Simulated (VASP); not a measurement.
Level of theory: PW91 GGA, VASP's PBE PAW potentials (set 64) (plane waves; VASP 6.6.1).

VASP input:

**KPOINTS**
```
k-points along high-symmetry lines
15
Line-mode
Reciprocal
  0.000000   0.000000   0.000000 ! GAMMA
  0.500000  -0.500000   0.500000 ! H

  0.500000  -0.500000   0.500000 ! H
 -0.000000   0.000000   0.500000 ! N

 -0.000000   0.000000   0.500000 ! N
  0.000000   0.000000   0.000000 ! GAMMA

  0.000000   0.000000   0.000000 ! GAMMA
  0.250000   0.250000   0.250000 ! P

  0.250000   0.250000   0.250000 ! P
  0.500000  -0.500000   0.500000 ! H

  0.250000   0.250000   0.250000 ! P
 -0.000000   0.000000   0.500000 ! N
```

### INCAR
```
SYSTEM = Cs
PREC = Accurate; ENCUT = 520; LREAL = .FALSE.
LASPH = .TRUE.; ICHARG = 11
EDIFF = 1E-7; NELM = 100; ALGO = Normal
LMAXMIX = 4
ISMEAR = 0; SIGMA = 0.05
GGA = 91
LWAVE = .FALSE.; LCHARG = .FALSE.; LORBIT = 11
```

POSCAR:
```
Cs
1.0
 -3.0670737769   3.0670737769   3.0670737769
  3.0670737769  -3.0670737769   3.0670737769
  3.0670737769   3.0670737769  -3.0670737769
Cs
1
Cartesian
  0.0000000000   0.0000000000   0.0000000000
```

POTCAR, in this order: Cs_sv (PBE.64 set). Program: vasp_std. Read from the step before: CHGCAR.

What VASP printed:

OUTCAR:
```
 ion  position               nearest neighbor table
   1  0.000  0.000  0.000-
  LATTYP: Found a body centered cubic cell.
 ALAT       =     6.1341475538
 Subroutine PRICEL returns:
 Original cell was already a primitive cell.
 Subroutine GETGRP returns: Found 48 space group operations
The static configuration has the point symmetry O_h .
The dynamic configuration has the point symmetry O_h .
 Subroutine INISYM returns: Found 48 space group operations
   k-points           NKPTS =     90   k-points in BZ     NKDIM =     90   number of bands    NBANDS=      8
   number of dos      NEDOS =    301   number of ions     NIONS =      1
   total plane-waves  NPLWV =  64000
   dimension x,y,z NGX =    40 NGY =   40 NGZ =   40
   dimension x,y,z NGXF=    80 NGYF=   80 NGZF=   80
   ions per type =               1
   PREC   = accura    normal or accurate (medium, high low for compatibility)
   ISTART =      0    job   : 0-new  1-cont  2-samecut
   ICHARG =     11    charge: 1-file 2-atom 10-const
   ISPIN  =      1    spin polarized calculation?
   LNONCOLLINEAR =      F non collinear calculations
   LSORBIT =      F    spin-orbit coupling
   INIWAV =      1    electr: 0-lowe 1-rand  2-diag
   ENCUT  =  520.0 eV  38.22 Ry    6.18 a.u.   9.88  9.88  9.88*2*pi/ulx,y,z
   NELM   =    100;   NELMIN=  2; NELMDL= -5     # of ELM steps
   EDIFF  = 0.1E-06   stopping-criterion for ELM
   LREAL  =      F    real-space projection
   NLSPLINE    = F    spline interpolate recip. space projectors
   LMAXMIX     =    4 max onsite mixed and CHGCAR
   VOSKOWN=      0    Vosko Wilk Nusair interpolation
   EDIFFG = 0.1E-05   stopping-criterion for IOM
   NSW    =      0    number of steps for IOM
   NBLOCK =      1;   KBLOCK =      1    inner block; outer block
   IBRION =     -1    ionic relax: 0-MD 1-quasi-New 2-CG
   NFREE  =      0    steps in history (QN), initial steepest desc. (CG)
   ISIF   =      2    stress and relaxation
   ISYM   =      2    0-nonsym 1-usesym 2-fastsym
   TEIN   =    0.0    initial temperature
   TEBEG  =    0.0;   TEEND  =   0.0 temperature during run
   SMASS  =  -3.00    Nose mass-parameter (am)
...
```

### OSZICAR
```
       N       E                     dE             d eps       ncg     rms          rms(c)
DAV:   1     0.554980890409E+02    0.55498E+02   -0.29394E+03  1440   0.768E+02
DAV:   2     0.359091784090E+01   -0.51907E+02   -0.50752E+02  2048   0.120E+02
DAV:   3    -0.963530946470E+00   -0.45544E+01   -0.45530E+01  1472   0.447E+01
DAV:   4    -0.102144409035E+01   -0.57913E-01   -0.57911E-01  2544   0.606E+00
DAV:   5    -0.102152650307E+01   -0.82413E-04   -0.82412E-04  2016   0.145E-01
DAV:   6    -0.102152654837E+01   -0.45299E-07   -0.45326E-07  2488   0.362E-03
   1 F= -.10215265E+01 E0= -.10211376E+01  d E =-.777857E-03
```

File OUTCAR:
```
 val. band max:        0.5960780192   @ k =   0.1071  -0.1071   0.5000

 cond. band min:       0.6561881983   @ k =   0.0893   0.0893   0.4107



 k-point     1 :       0.0000    0.0000    0.0000
  band No.  band energies     occupation
      1     -23.4005      2.00000
      2     -10.1939      2.00000
      3     -10.1939      2.00000
      4     -10.1939      2.00000
      5      -1.2359      2.00000
      6       2.8914      0.00000
      7       2.8914      0.00000
      8       2.8915      0.00000

 k-point     2 :       0.0357   -0.0357    0.0357
  band No.  band energies     occupation
      1     -23.4003      2.00000
      2     -10.1963      2.00000
      3     -10.1951      2.00000
      4     -10.1951      2.00000
      5      -1.2075      2.00000
      6       2.8717      0.00000
      7       2.8717      0.00000
      8       2.9073      0.00000

 k-point     3 :       0.0714   -0.0714    0.0714
  band No.  band energies     occupation
      1     -23.3999      2.00000
      2     -10.2031      2.00000
      3     -10.1985      2.00000
      4     -10.1985      2.00000
      5      -1.1233      2.00000
      6       2.8202      0.00000
      7       2.8202      0.00000
      8       2.9548      0.00000

 k-point     4 :       0.1071   -0.1071    0.1071
  band No.  band energies     occupation
      1     -23.3991      2.00000
      2     -10.2135      2.00000
      3     -10.2040      2.00000
      4     -10.2040      2.00000
      5      -0.9858      2.00000
      6       2.7542      0.00000
      7       2.7545      0.00000
      8       3.0457      0.00000

 k-point     5 :       0.1429   -0.1429    0.1429
  band No.  band energies     occupation
      1     -23.3981      2.00000
      2     -10.2263      2.00000
      3     -10.2113      2.00000
      4     -10.2113      2.00000
      5      -0.7992      2.00000
      6       2.6923      0.00000
      7       2.6923      0.00000
      8       2.8183      0.00000
...
```

The density is held fixed in this step, so its total energy and stress have no physical meaning. Unless said otherwise, spin-orbit coupling is left out, though it shifts the bands of the heavy elements here.

The printed "val. band max" and "cond. band min" don't mark a real gap: Cs is a metal, its fifth band crosses the Fermi level, and the two values are only the nearest levels at the sampled points of the path.

The solid is Cs in the bcc structure. It was relaxed first.
